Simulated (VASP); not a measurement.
These are PBEsol GGA, VASP's PBE PAW potentials (set 64) (plane waves; VASP) values and carry that method's errors.

Input for VASP

**KPOINTS**
```
K-points
0
G
  3 2 3
0.5 0.5 0.5
```

INCAR:
```
SYSTEM = BaZrS3
PREC = Accurate
ENCUT = 300
EDIFF = 1E-6
NELM = 100
ALGO = Normal
LREAL = Auto
LASPH = .TRUE.
ISMEAR = -1
SIGMA = 0.05
GGA = PS
LMAXMIX = 4
LWAVE = .FALSE.
LCHARG = .FALSE.
ISIF = 2
```

**POSCAR**
```
BaZrS3
1
    7.1730160000     0.0000000000     0.0000000000
    0.0000000000    10.0960460000     0.0000000000
    0.0000000000     0.0000000000     7.1017030000
Ba Zr S
4 4 12
Direct
  0.0430300000   0.2500000000   0.0087500000
  0.9569700000   0.7500000000   0.9912500000
  0.4569700000   0.7500000000   0.5087500000
  0.5430300000   0.2500000000   0.4912500000
  0.0000000000   0.0000000000   0.5000000000
  0.5000000000   0.0000000000   0.0000000000
  0.5000000000   0.5000000000   0.0000000000
  0.0000000000   0.5000000000   0.5000000000
  0.9941600000   0.2500000000   0.5609000000
  0.0058400000   0.7500000000   0.4391000000
  0.5058400000   0.7500000000   0.0609000000
  0.4941600000   0.2500000000   0.9391000000
  0.2132600000   0.9681800000   0.7866200000
  0.7867400000   0.0318200000   0.2133800000
  0.2867400000   0.0318200000   0.2866200000
  0.7132600000   0.9681800000   0.7133800000
  0.7132600000   0.5318200000   0.7133800000
  0.2867400000   0.4681800000   0.2866200000
  0.7867400000   0.4681800000   0.2133800000
  0.2132600000   0.5318200000   0.7866200000
```

POTCAR, in this order: Ba_sv Zr_sv S (PBE.64 set). Program: vasp_std.

The resulting files:

OSZICAR:
```
       N       E                     dE             d eps       ncg     rms          rms(c)
DAV:   1     0.992829915938E+03    0.99283E+03   -0.55731E+04   784   0.992E+02
DAV:   2    -0.427167133687E+02   -0.10355E+04   -0.99926E+03   976   0.283E+02
DAV:   3    -0.138351658932E+03   -0.95635E+02   -0.94977E+02   976   0.796E+01
DAV:   4    -0.145289747600E+03   -0.69381E+01   -0.69311E+01  1240   0.193E+01
DAV:   5    -0.145889255298E+03   -0.59951E+00   -0.59946E+00  1144   0.370E+00    0.323E+01
DAV:   6    -0.134584753752E+03    0.11305E+02   -0.34566E+01   896   0.148E+01    0.149E+01
DAV:   7    -0.134702561037E+03   -0.11781E+00   -0.48086E+00  1128   0.476E+00    0.763E+00
DAV:   8    -0.134677356775E+03    0.25204E-01   -0.55461E-01   984   0.213E+00    0.231E+00
DAV:   9    -0.134669956981E+03    0.73998E-02   -0.12219E-01   920   0.105E+00    0.536E-01
DAV:  10    -0.134668322674E+03    0.16343E-02   -0.14166E-02  1000   0.385E-01    0.242E-01
DAV:  11    -0.134669298164E+03   -0.97549E-03   -0.22039E-03  1080   0.154E-01    0.956E-02
DAV:  12    -0.134669327698E+03   -0.29533E-04   -0.48151E-04   928   0.659E-02    0.257E-02
DAV:  13    -0.134669338791E+03   -0.11093E-04   -0.52320E-05   936   0.206E-02    0.171E-02
DAV:  14    -0.134669343437E+03   -0.46464E-05   -0.76030E-06   840   0.826E-03    0.437E-03
DAV:  15    -0.134669344020E+03   -0.58262E-06   -0.93702E-07   488   0.333E-03
   1 F= -.13466934E+03 E0= -.13466934E+03  d E =-.654335E-06
```

**OUTCAR**
```
------------------------ aborting loop because EDIFF is reached ----------------------------------------
  FORCE on cell =-STRESS in cart. coord.  units (eV):
  Direction    XX          YY          ZZ          XY          YZ          ZX
  --------------------------------------------------------------------------------------
  Total      -12.2657491    -12.5535385    -12.3588034      0.0000000      0.0000000     -0.0000000
  in kB      -38.2110555    -39.1075956    -38.5009441      0.0000000      0.0000000     -0.0000000
  external PRESSURE =     -38.6065317 kB  Pullay stress =       0.0000000 kB
  volume of cell :      514.30
      direct lattice vectors                 reciprocal lattice vectors
     7.173016000  0.000000000  0.000000000     0.139411372  0.000000000  0.000000000
     0.000000000 10.096046000  0.000000000     0.000000000  0.099048677  0.000000000
     0.000000000  0.000000000  7.101703000     0.000000000  0.000000000  0.140811296
  FREE ENERGIE OF THE ION-ELECTRON SYSTEM (eV)
  ---------------------------------------------------
  free  energy   TOTEN  =      -134.6693440199 eV

  energy  without entropy=     -134.6693433656  energy(sigma->0) =     -134.66934369
```
(Selected blocks of OUTCAR.)

File OUTCAR:
```
 val. band max:        3.3519549001   @ k =   0.5000   0.2500   0.5000

 cond. band min:       4.8316432283   @ k =   0.1667   0.2500   0.1667


 Fermi energy:         4.0933744429

 k-point     1 :       0.1667    0.2500    0.1667
  band No.  band energies     occupation
      1     -45.3884      2.00000
      2     -45.3884      2.00000
      3     -45.3882      2.00000
      4     -45.3881      2.00000
      5     -23.4660      2.00000
      6     -23.4638      2.00000
      7     -23.4619      2.00000
      8     -23.4613      2.00000
      9     -23.4542      2.00000
     10     -23.4536      2.00000
     11     -23.4530      2.00000
     12     -23.4521      2.00000
     13     -23.4502      2.00000
     14     -23.4497      2.00000
     15     -23.4424      2.00000
     16     -23.4420      2.00000
     17     -23.0579      2.00000
     18     -23.0542      2.00000
     19     -23.0521      2.00000
     20     -23.0501      2.00000
     21      -8.9590      2.00000
     22      -8.8321      2.00000
     23      -8.7853      2.00000
     24      -8.6673      2.00000
     25      -8.5992      2.00000
     26      -8.5396      2.00000
     27      -8.4902      2.00000
     28      -8.4603      2.00000
     29      -8.4019      2.00000
     30      -8.2812      2.00000
     31      -8.2705      2.00000
     32      -8.2652      2.00000
     33      -7.9670      2.00000
     34      -7.6682      2.00000
     35      -7.5734      2.00000
     36      -7.5434      2.00000
     37      -7.4900      2.00000
     38      -7.4198      2.00000
     39      -7.3918      2.00000
     40      -7.3089      2.00000
     41      -7.2891      2.00000
     42      -7.2157      2.00000
     43      -7.1085      2.00000
     44      -7.0783      2.00000
     45      -0.5861      2.00000
     46      -0.3312      2.00000
     47      -0.0728      2.00000
     48       0.2078      2.00000
     49       0.3310      2.00000
     50       0.3698      2.00000
     51       0.4204      2.00000
...
```

At this cut-off the stress carries a Pulay error, which pulls relaxed volumes low. Unless said otherwise, spin-orbit coupling is left out, though it shifts the bands of the heavy elements here.

The structure comes from a computed database's BaZrS3 entry; how it stands against other phases isn't given here. The cell was not relaxed at this level. The run is one of a series of settings (GGA = PS against the base run), some of them coarse on purpose.
